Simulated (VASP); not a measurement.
Computed with PBE GGA, VASP's PBE PAW potentials (set 64) (plane waves; VASP).

A VASP calculation is set up with these files.

**KPOINTS**
```
Automatic mesh
0
Gamma
10 10 8
0 0 0
```

### INCAR
```
ALGO = Normal
EDIFF = 1E-6
ENCUT = 800
GGA = PE
ISIF = 2
ISMEAR = 1
LASPH = T
LCHARG = F
LREAL = F
LWAVE = F
NELM = 100
PREC = Accurate
SIGMA = 0.1
SYSTEM = AlB2
```

**POSCAR**
```
AlB2
6.65040
  0.2308282209  -0.3998061771   0.0000000000
  0.2308282209   0.3998061771   0.0000000000
  0.0000000000   0.0000000000   0.5000000000
Al B
1 2
Cart
  0.0000000000   0.0000000000   0.0000000000
  0.2308282209   0.1332689922   0.2500000000
  0.2308282209  -0.1332689922   0.2500000000
```

POTCAR, in this order: Al B (PBE.64 set). Program: vasp_std.

Output

OSZICAR:
```
       N       E                     dE             d eps       ncg     rms          rms(c)
DAV:   1     0.175319952968E+02    0.17532E+02   -0.48716E+03  1120   0.124E+03
DAV:   2    -0.179986530571E+02   -0.35531E+02   -0.34202E+02  1544   0.153E+02
DAV:   3    -0.186407446099E+02   -0.64209E+00   -0.55214E+00  1496   0.224E+01
DAV:   4    -0.186443771280E+02   -0.36325E-02   -0.36325E-02  1696   0.126E+00
DAV:   5    -0.186443792551E+02   -0.21271E-05   -0.21255E-05  1600   0.296E-02    0.514E+00
DAV:   6    -0.174165100710E+02    0.12279E+01   -0.27302E+00  1264   0.950E+00    0.242E+00
DAV:   7    -0.172348066686E+02    0.18170E+00   -0.97129E-01  1496   0.565E+00    0.822E-01
DAV:   8    -0.172329215972E+02    0.18851E-02   -0.22289E-02  1216   0.148E+00    0.195E-01
DAV:   9    -0.172322207476E+02    0.70085E-03   -0.48284E-03  1336   0.406E-01    0.595E-02
DAV:  10    -0.172322113293E+02    0.94183E-05   -0.11119E-04  1472   0.964E-02    0.263E-02
DAV:  11    -0.172322119105E+02   -0.58118E-06   -0.71995E-06  1576   0.224E-02
   1 F= -.17232212E+02 E0= -.17231932E+02  d E =-.839489E-03
```

**OUTCAR**
```
------------------------ aborting loop because EDIFF is reached ----------------------------------------
  FORCE on cell =-STRESS in cart. coord.  units (eV):
  Direction    XX          YY          ZZ          XY          YZ          ZX
  --------------------------------------------------------------------------------------
  Total       -2.2689997     -2.2689994     -0.5106880      0.0000000      0.0000000      0.0000000
  in kB     -133.9255126   -133.9254930    -30.1428634      0.0000000      0.0000000      0.0000000
  external PRESSURE =     -99.3312896 kB  Pullay stress =       0.0000000 kB
  volume of cell :       27.14
      direct lattice vectors                 reciprocal lattice vectors
     1.535100000 -2.658871000  0.000000000     0.325711680 -0.188049740  0.000000000
     1.535100000  2.658871000  0.000000000     0.325711680  0.188049740  0.000000000
     0.000000000  0.000000000  3.325200000     0.000000000  0.000000000  0.300733790
 POSITION                                       TOTAL-FORCE (eV/Angst)
 -----------------------------------------------------------------------------------
      0.00000      0.00000      0.00000        -0.000000      0.000000      0.000000
      1.53510      0.88629      1.66260         0.000000      0.000000      0.000000
      1.53510     -0.88629      1.66260         0.000000     -0.000000      0.000000
 -----------------------------------------------------------------------------------
    total drift:                               -0.000000     -0.000000      0.000000
  FREE ENERGIE OF THE ION-ELECTRON SYSTEM (eV)
  ---------------------------------------------------
  free  energy   TOTEN  =       -17.2322119105 eV

  energy  without entropy=      -17.2313724214  energy(sigma->0) =      -17.23193208
```
(Selected blocks of OUTCAR.)

File OUTCAR:
```
 val. band max:        9.2977214293   @ k =   0.4000   0.1000   0.1250

 cond. band min:       9.3624278953   @ k =   0.3000   0.2000   0.5000


 Fermi energy:         9.3020402116

 k-point     1 :       0.0000    0.0000    0.0000
  band No.  band energies     occupation
      1      -5.8782      2.00000
      2       4.4989      2.00000
      3       7.8407      2.00000
      4       7.8408      2.00000
      5       8.7487      2.00000
      6      12.5734      0.00000
      7      12.5734      0.00000
      8      15.7097      0.00000

 k-point     2 :       0.1000    0.0000    0.0000
  band No.  band energies     occupation
      1      -5.6980      2.00000
      2       4.6826      2.00000
      3       6.8442      2.00000
      4       7.3336      2.00000
      5       8.9086      2.00000
      6      12.3652      0.00000
      7      13.4217      0.00000
      8      16.0684      0.00000

 k-point     3 :       0.2000    0.0000    0.0000
  band No.  band energies     occupation
      1      -5.1592      2.00000
      2       4.7663      2.00000
      3       5.2296      2.00000
      4       6.4077      2.00000
      5       9.3923     -0.02364
      6      11.8046      0.00000
      7      15.3281      0.00000
      8      15.8485      0.00000

 k-point     4 :       0.3000    0.0000    0.0000
  band No.  band energies     occupation
      1      -4.2677      2.00000
      2       2.5138      2.00000
      3       5.6063      2.00000
      4       6.1220      2.00000
      5      10.1497     -0.00000
      6      11.2822     -0.00000
      7      13.6814      0.00000
      8      15.8017      0.00000

 k-point     5 :       0.4000   -0.0000    0.0000
  band No.  band energies     occupation
      1      -3.0349      2.00000
      2       0.4018      2.00000
      3       5.0939      2.00000
      4       7.2842      2.00000
      5      10.6303     -0.00000
      6      11.5124      0.00000
      7      11.6123      0.00000
...
```

The compound is AlB2 in the AlB2 type structure. The cell was not relaxed at this level. The run is one of a series of settings (ENCUT = 800 against the base run), some of them coarse on purpose. The electron count is odd and the run is not spin-polarised, which forces a metal.
